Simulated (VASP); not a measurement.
A convergence study with VASP on CaO (rock salt): one setting is varied, all else stays as given below, so the limit is that of these other settings.

```yaml
crystal:
  lattice:
    - [0.00000, 2.40500, 2.40500]
    - [2.40500, 0.00000, 2.40500]
    - [2.40500, 2.40500, 0.00000]
  atoms:
    - { symbol: Ca, position: [0.00000, 0.00000, 0.00000] }
    - { symbol: O, position: [0.50000, 0.50000, 0.50000] }
```

Level of theory: LDA (Ceperley-Alder, Perdew-Zunger), VASP's LDA PAW potentials (set 64) (plane waves; VASP). The tightest run used: 700 eV cut-off, 16×16×16 Γ-centred mesh, Gaussian smearing of 0.010 eV, potentials Ca_sv O.

Q: The settings run are 4×4×4 mesh; 6×6×6 mesh; 10×10×10 mesh; 12×12×12 mesh; 14×14×14 mesh; 16×16×16 mesh. From which on does the highest Γ mode (without LO–TO splitting, so the transverse optical one; the longitudinal one lies well above it) stay within 2 cm⁻¹ of the tightest run?

A: From 6×6×6 mesh on: it is off by 0.3 there and by no more than 2 in any finer run, while 4×4×4 mesh is off by 5.5.
```
setting        mean ε∞  highest Γ mode (cm⁻¹)  irreducible k-points  difference judged (cm⁻¹)
-------------  -------  ---------------------  --------------------  ------------------------
4×4×4 mesh        4.01                  244.2                     8                       5.5
6×6×6 mesh        3.86                  249.4                    16                       0.3
10×10×10 mesh     3.85                  249.8                    47                       0.1
12×12×12 mesh     3.85                  249.5                    72                       0.2
14×14×14 mesh     3.85                  249.8                   104                       0.0
16×16×16 mesh     3.85                  249.7                   145                       0.0
```

Left out are rungs that failed or repeat a setting and relaxations that didn't move; long series are thinned to 24 rows.

The compound is CaO in the rock salt structure. The cell was not relaxed at this level.
